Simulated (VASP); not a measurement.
# CsHgS (P-6m2) in VASP: notebook

One crystal, CsHgS, is run at these levels: PBE; tasks: single point.

Everything below comes from runs of VASP 6.6.1. Logs are shortened: lines on timing, memory, paths and dates and some standing lists are left out, and cuts for length are marked.

## Step 1: The cell of the first run

It takes space group P-6m2 (No. 187, hexagonal). The conventional cell has a = 4.912 Å, b = 4.912 Å, c = 5.200 Å, α = 90.00°, β = 90.00°, γ = 120.00°. Around Cs (site symmetry -6m2) lie 6 Hg at 3.85 Å and 6 S at 3.85 Å. Around Hg (site symmetry -6m2) lie 3 S at 2.84 Å. Around S (site symmetry -6m2) lie 3 Hg at 2.84 Å.

The cell was built by a generator and needn't be a form met in nature.

## Step 2: Single point, PBE (species swapped into the YCuSi type (P-6m2, No. 187))

File INCAR:

```
SYSTEM = CsHgS
ALGO = Fast
EDIFF = 1E-6
ENCUT = 520
GGA = PE
ISIF = 2
ISMEAR = 0
LASPH = .TRUE.
LCHARG = .FALSE.
LREAL = .FALSE.
LWAVE = .FALSE.
NBANDS = 20
NELM = 100
PREC = Accurate
SIGMA = 0.1
```

File KPOINTS:

```
k-points
0
G
  12 12 10
  0 0 0
```

File POSCAR:

```
CsHgS
1.0
    4.9120684341      0.0000000000      0.0000000000
   -2.4560342171      4.2539760491      0.0000000000
    0.0000000000      0.0000000000      5.2001860930
Cs Hg S
1 1 1
Direct
    0.0000000000      0.0000000000      0.0000000000
    0.6666666667      0.3333333333      0.5000000000
    0.3333333333      0.6666666667      0.5000000000
```

Potentials or basis: VASP PAW PBE potentials, release 64 (Cs_sv, Hg, S).

Command:

```console
> cat potpaw_PBE.64/Cs_sv/POTCAR potpaw_PBE.64/Hg/POTCAR potpaw_PBE.64/S/POTCAR > POTCAR
> mpirun -np 1 vasp_std > vasp.out
```

OUTCAR:

```text
SYSTEM = CsHgS
   EDIFF = 1E-6
   ENCUT = 520
   GGA = PE
   ISIF = 2
   ISMEAR = 0
   LASPH = .TRUE.
   LREAL = .FALSE.
   NELM = 100
   PREC = Accurate

 ion  position               nearest neighbor table
   1  0.000  0.000  0.000-
   2  0.667  0.333  0.500-   3 2.84   3 2.84   3 2.84
   3  0.333  0.667  0.500-   2 2.84   2 2.84   2 2.84

  LATTYP: Found a hexagonal cell.
 ALAT       =     4.9120684341
 C/A-ratio  =     1.0586550580

  Lattice vectors:

 A1 = (   4.9120684341,   0.0000000000,   0.0000000000)
 A2 = (  -2.4560342171,   4.2539760491,   0.0000000000)
 A3 = (   0.0000000000,   0.0000000000,   5.2001860930)

Analysis of symmetry for initial positions (statically):
=====================================================================
 Subroutine PRICEL returns:
 Original cell was already a primitive cell.

 Routine SETGRP: Setting up the symmetry group for a
 hexagonal supercell.

 Subroutine GETGRP returns: Found 12 space group operations
 (whereof 12 operations were pure point group operations)
 out of a pool of 24 trial point group operations.

The static configuration has the point symmetry D_3h.

Analysis of symmetry for dynamics (positions and initial velocities):
=====================================================================
 Subroutine PRICEL returns:
 Original cell was already a primitive cell.

 Routine SETGRP: Setting up the symmetry group for a
 hexagonal supercell.

 Subroutine GETGRP returns: Found 12 space group operations
 (whereof 12 operations were pure point group operations)
 out of a pool of 24 trial point group operations.

The dynamic configuration has the point symmetry D_3h.

 Subroutine INISYM returns: Found 12 space group operations
 (whereof 12 operations are pure point group operations),
 and found     1 'primitive' translations

----------------------------------------------------------------------------------------

                                     Primitive cell

  volume of cell :     108.6622

  direct lattice vectors                    reciprocal lattice vectors
     4.912068434  0.000000000  0.000000000     0.203580226  0.117537098  0.000000000
    -2.456034217  4.253976049  0.000000000     0.000000000  0.235074196  0.000000000
     0.000000000  0.000000000  5.200186093     0.000000000  0.000000000  0.192300810

  length of vectors
     4.912068434  4.912068434  5.200186093     0.235074196  0.235074196  0.192300810

  position of ions in fractional coordinates (direct lattice)
     0.000000000  0.000000000  0.000000000
     0.666666667  0.333333333  0.500000000
     0.333333333  0.666666667  0.500000000

  ion indices of the primitive-cell ions
   primitive index   ion index
                 1           1
                 2           2
                 3           3

----------------------------------------------------------------------------------------

 KPOINTS: k-points

Automatic generation of k-mesh.
 Grid dimensions read from file:
 generate k-points for:   12   12   10

 Generating k-lattice:

  Cartesian coordinates                     Fractional coordinates (reciprocal lattice)
     0.016965019  0.009794758  0.000000000     0.083333333  0.000000000  0.000000000
     0.000000000  0.019589516  0.000000000     0.000000000  0.083333333  0.000000000
     0.000000000  0.000000000  0.019230081     0.000000000  0.000000000  0.100000000

  Length of vectors
     0.019589516  0.019589516  0.019230081

  Shift w.r.t. Gamma in fractional coordinates (k-lattice)
     0.000000000  0.000000000  0.000000000

 Subroutine IBZKPT returns following result:
 ===========================================

 Found    114 irreducible k-points:

 Following reciprocal coordinates:
            Coordinates               Weight
  0.000000  0.000000  0.000000      1.000000
  0.083333 -0.000000  0.000000      6.000000
  0.166667 -0.000000  0.000000      6.000000
  0.250000 -0.000000  0.000000      6.000000
  0.333333 -0.000000  0.000000      6.000000
  0.416667 -0.000000  0.000000      6.000000
[... 16 lines left out ...]
  0.250000 -0.000000  0.100000     12.000000
  0.333333 -0.000000  0.100000     12.000000
 [... further k-points ...]
   k-points           NKPTS =    114   k-points in BZ     NKDIM =    114   number of bands    NBANDS=     20
   number of dos      NEDOS =    301   number of ions     NIONS =      3
   total plane-waves  NPLWV =  64000
   dimension x,y,z NGX =    40 NGY =   40 NGZ =   40
   dimension x,y,z NGXF=    80 NGYF=   80 NGZF=   80
   ions per type =               1   1   1
   NGX,Y,Z   is equivalent  to a cutoff of  13.54, 13.54, 12.79 a.u.
   NGXF,Y,Z  is equivalent  to a cutoff of  27.08, 27.08, 25.58 a.u.
 SYSTEM =  CsHgS
   PREC   = accura    normal or accurate (medium, high low for compatibility)
   ISTART =      0    job   : 0-new  1-cont  2-samecut
   ICHARG =      2    charge: 1-file 2-atom 10-const
   ISPIN  =      1    spin polarized calculation?
   LNONCOLLINEAR =      F non collinear calculations
   LSORBIT =      F    spin-orbit coupling
   LASPH  =      T    aspherical Exc in radial PAW
   ENCUT  =  520.0 eV  38.22 Ry    6.18 a.u.   9.13  9.13  9.67*2*pi/ulx,y,z
   NELM   =    100;   NELMIN=  2; NELMDL= -5     # of ELM steps
   EDIFF  = 0.1E-05   stopping-criterion for ELM
   LREAL  =      F    real-space projection
   EDIFFG = 0.1E-04   stopping-criterion for IOM
   NSW    =      0    number of steps for IOM
   IBRION =     -1    ionic relax: 0-MD 1-quasi-New 2-CG
   NFREE  =      0    steps in history (QN), initial steepest desc. (CG)
   ISIF   =      2    stress and relaxation
   ISYM   =      2    0-nonsym 1-usesym 2-fastsym
   POTIM  = 0.5000    time-step for ionic-motion
   TEBEG  =    0.0;   TEEND  =   0.0 temperature during run
   PSTRESS=    0.0 pullay stress
   NELECT =      27.0000    total number of electrons
   NUPDOWN=      -1.0000    fix difference up-down
   EMIN   =  10.00;   EMAX   =-10.00  energy-range for DOS
   EFERMI =   0.00;   METHOD = LEGACY
   ISMEAR =     0;   SIGMA  =   0.10  broadening in eV -4-tet -1-fermi 0-gaus
   EFERMI_NEDOS =   21; number of points for ismear=-14 and -15
   IALGO  =     68    algorithm
   IMIX   =      4    mixing-type and parameters
     AMIX     =   0.40;   BMIX     =  1.00
     AMIX_MAG =   1.60;   BMIX_MAG =  1.00
  volume/ion in A,a.u.               =      36.22       244.43
  Fermi-wavevector in a.u.,A,eV,Ry     =   1.029208  1.944922 14.412241  1.059270
  Thomas-Fermi vector in A             =   2.163244
   LORBIT       =      0    0 simple, 1 ext, 2 COOP (PROOUT), +10 PAW based schemes
   GGA     = PE    functional components
   LHFCALC =     F    Hartree Fock is set to
   AEXX    =    0.0000 exact exchange contribution
   IVDW    =     0    specifies the selected vdW correction
   LEPSILON=     F    determine dielectric tensor
   LRPA    =     F    only Hartree local field effects (RPA)
 non-spin polarized calculation
 RMM-DIIS sequential band-by-band and
 Gauss-broadening in eV      SIGMA  =   0.10
  energy-cutoff  :      520.00
  volume of cell :      108.66
 maximum number of plane-waves:      2948
 NGX is ok and might be reduce to    40
   NGX = 19   NGY = 19   NGZ = 19

 number of electron      26.9999999 magnetization

 Free energy of the ion-electron system (eV)
  ---------------------------------------------------
  ext. energy  EPLUGINS =         0.00000000
  ---------------------------------------------------
  free energy    TOTEN  =        -6.60574956 eV

  energy without entropy =       -6.59767794  energy(sigma->0) =       -6.60171375

 E-fermi :   2.0686     XC(G=0):  -8.2620

 val. band max:        2.0686459048   @ k =   0.3333   0.0833   0.2000
 cond. band min:       2.0739576895   @ k =   0.4167  -0.0000   0.3000
 fundamental gap:      0.0053117847
 Fermi energy:         2.0686494189

 k-point     1 :       0.0000    0.0000    0.0000
  band No.  band energies     occupation
      1     -20.2680      2.00000
      2     -10.1637      2.00000
      3      -7.0747      2.00000
      4      -7.0388      2.00000
      5      -7.0388      2.00000
      6      -4.8260      2.00000
[... 12 lines left out ...]
     19       7.1535      0.00000
     20       7.5702      0.00000

 k-point     2 :       0.0833   -0.0000    0.0000
  band No.  band energies     occupation
      1     -20.2667      2.00000
      2     -10.1564      2.00000
      3      -7.0726      2.00000
      4      -7.0533      2.00000
      5      -7.0433      2.00000
      6      -4.8298      2.00000
[... 12 lines left out ...]
     19       7.2163      0.00000
     20       7.5111      0.00000

 k-point     3 :       0.1667   -0.0000    0.0000
  band No.  band energies     occupation
      1     -20.2630      2.00000
      2     -10.1363      2.00000
      3      -7.0940      2.00000
      4      -7.0664      2.00000
      5      -7.0554      2.00000
      6      -4.8353      2.00000
[... 12 lines left out ...]
     19       7.0466      0.00000
     20       7.4076      0.00000

 k-point     4 :       0.2500   -0.0000    0.0000
  band No.  band energies     occupation
      1     -20.2579      2.00000
      2     -10.1081      2.00000
      3      -7.1522      2.00000
      4      -7.0718      2.00000
      5      -7.0578      2.00000
      6      -4.8323      2.00000
[... 12 lines left out ...]
     19       6.8770      0.00000
     20       7.2846      0.00000

 k-point     5 :       0.3333   -0.0000    0.0000
  band No.  band energies     occupation
      1     -20.2528      2.00000
      2     -10.0790      2.00000
      3      -7.2134      2.00000
      4      -7.0881      2.00000
      5      -7.0487      2.00000
      6      -4.8184      2.00000
[... 12 lines left out ...]
     19       6.9248      0.00000
     20       7.1771      0.00000
[... 353 lines left out ...]
      6      -4.8331      2.00000
[... 12 lines left out ...]
     19       7.3865      0.00000
     20       7.4011      0.00000

 k-point    22 :       0.1667   -0.0000    0.1000
  band No.  band energies     occupation
      1     -20.2624      2.00000
      2     -10.1418      2.00000
      3      -7.1070      2.00000
      4      -7.0541      2.00000
      5      -7.0537      2.00000
      6      -4.8352      2.00000
[... 12 lines left out ...]
     19       7.3244      0.00000
     20       7.4675      0.00000

 k-point    23 :       0.2500   -0.0000    0.1000
  band No.  band energies     occupation
      1     -20.2573      2.00000
      2     -10.1100      2.00000
      3      -7.1628      2.00000
      4      -7.0711      2.00000
      5      -7.0557      2.00000
      6      -4.8299      2.00000
[... 12 lines left out ...]
     19       7.1727      0.00000
     20       7.4578      0.00000

 k-point    24 :       0.3333   -0.0000    0.1000
  band No.  band energies     occupation
      1     -20.2523      2.00000
      2     -10.0774      2.00000
      3      -7.2235      2.00000
      4      -7.0880      2.00000
      5      -7.0541      2.00000
      6      -4.8154      2.00000
[... 12 lines left out ...]
     19       7.1419      0.00000
     20       7.4448      0.00000

 [... further k-points ...]

------------------------ aborting loop because EDIFF is reached ----------------------------------------

  FORCE on cell =-STRESS in cart. coord.  units (eV):
  Direction    XX          YY          ZZ          XY          YZ          ZX
  --------------------------------------------------------------------------------------
  -------------------------------------------------------------------------------------
  Total        0.0536753      0.0536753     -0.0003905     -0.0000000     -0.0000000     -0.0000000
  in kB        0.7914189      0.7914189     -0.0057581     -0.0000000     -0.0000000     -0.0000000
  external PRESSURE =       0.5256932 kB  Pullay stress =       0.0000000 kB

 VOLUME and BASIS-vectors are now :
 -----------------------------------------------------------------------------
  energy-cutoff  :      520.00
  volume of cell :      108.66
      direct lattice vectors                 reciprocal lattice vectors
     4.912068434  0.000000000  0.000000000     0.203580226  0.117537098  0.000000000
    -2.456034217  4.253976049  0.000000000     0.000000000  0.235074196  0.000000000
     0.000000000  0.000000000  5.200186093     0.000000000  0.000000000  0.192300810

 POSITION                                       TOTAL-FORCE (eV/Angst)
 -----------------------------------------------------------------------------------
      0.00000      0.00000      0.00000        -0.000000      0.000000      0.000000
      2.45603      1.41799      2.60009        -0.000000      0.000000      0.000000
     -0.00000      2.83598      2.60009         0.000000     -0.000000      0.000000
 -----------------------------------------------------------------------------------
    total drift:                                0.000000     -0.000000      0.000000

  FREE ENERGIE OF THE ION-ELECTRON SYSTEM (eV)
  ---------------------------------------------------
  free  energy   TOTEN  =        -6.6057495595 eV

  energy  without entropy=       -6.5976779440  energy(sigma->0) =       -6.60171375
```

It took 3.8 min on 1 thread of Intel Xeon Platinum 8259CL at 2.50GHz (Skylake/Cascade Lake), shared host; peak memory 0.43 GiB.

What came out:

* Free energy: -6.6057 eV
* Pressure: 0.1 GPa
* Band gap on the k mesh: none (metal or under the smearing width)

Stress tensor (GPa, compression positive):
```
0.08 0.00 0.00
0.00 0.08 0.00
0.00 0.00 0.00
```

The run has no spin-orbit coupling, so splittings on Cs, Hg are missing.

## Step 3: Single point, PBE (cell x2)

File INCAR:

```
ALGO = Fast ; EDIFF = 1E-7
ENCUT = 520 ; GGA = PE
ISIF = 2 ; ISMEAR = 0
LASPH = True ; LCHARG = False
LREAL = False ; LWAVE = False
NBANDS = 36 ; NELM = 100
PREC = Accurate ; SIGMA = 0.1
```

File KPOINTS:

```
k-points
0
Gamma
  6 6 2
```

File POSCAR:

```
CsHgS
1.0
    4.9120684341      0.0000000000      0.0000000000
   -2.4560342171      4.2539760491      0.0000000000
    0.0000000000      0.0000000000     10.4003721859
Cs Hg S
2 2 2
Direct
    0.0000000000      0.0000000000      0.5000000000
    0.0000000000      0.0000000000      0.0000000000
    0.6666666667      0.3333333333      0.2500000000
    0.6666666667      0.3333333333      0.7500000000
    0.3333333333      0.6666666667      0.2500000000
    0.3333333333      0.6666666667      0.7500000000
```

Potentials or basis: VASP PAW PBE potentials, release 64 (Cs_sv, Hg, S).

Command:

```console
> cat potpaw_PBE.64/Cs_sv/POTCAR potpaw_PBE.64/Hg/POTCAR potpaw_PBE.64/S/POTCAR > POTCAR
> mpirun -np 1 vasp_std > vasp.out
```

Wall time 5.2 min (1 thread of Intel Xeon Platinum 8375C at 2.90GHz (Ice Lake), shared host); peak memory 0.41 GiB.

It converged, with:

| Quantity | Value |
| --- | --- |
| Free energy | -13.2149 eV |
| Pressure | 0.1 GPa |
| Band gap on the k mesh | none (metal or under the smearing width) |

Stress tensor (GPa, compression positive):
```
0.11 0.00 0.00
0.00 0.11 0.00
0.00 0.00 0.00
```

Levels at points of the mesh, in eV from the Fermi level:
| k point | band 24 | band 25 | band 26 | band 27 | band 28 | band 29 | band 30 | band 31 | band 32 | band 33 |
| --- | --- | --- | --- | --- | --- | --- | --- | --- | --- | --- |
| (0.00, 0.00, 0.00) | -1.85 | -1.66 | -1.66 | -1.59 | -1.59 | 1.81 | 2.23 | 3.18 | 3.18 | 3.68 |
| (0.50, 0.00, 0.00) | -2.30 | -1.87 | -1.81 | -0.03 | 0.28 | 1.13 | 2.55 | 3.04 | 3.72 | 4.66 |
| (0.00, 0.00, 0.50) | -2.12 | -1.62 | -1.62 | -1.62 | -1.62 | 2.15 | 2.15 | 3.32 | 3.32 | 3.32 |
| (0.50, 0.00, 0.50) | -2.42 | -1.82 | -1.82 | 0.13 | 0.13 | 1.50 | 1.50 | 4.09 | 4.09 | 4.45 |
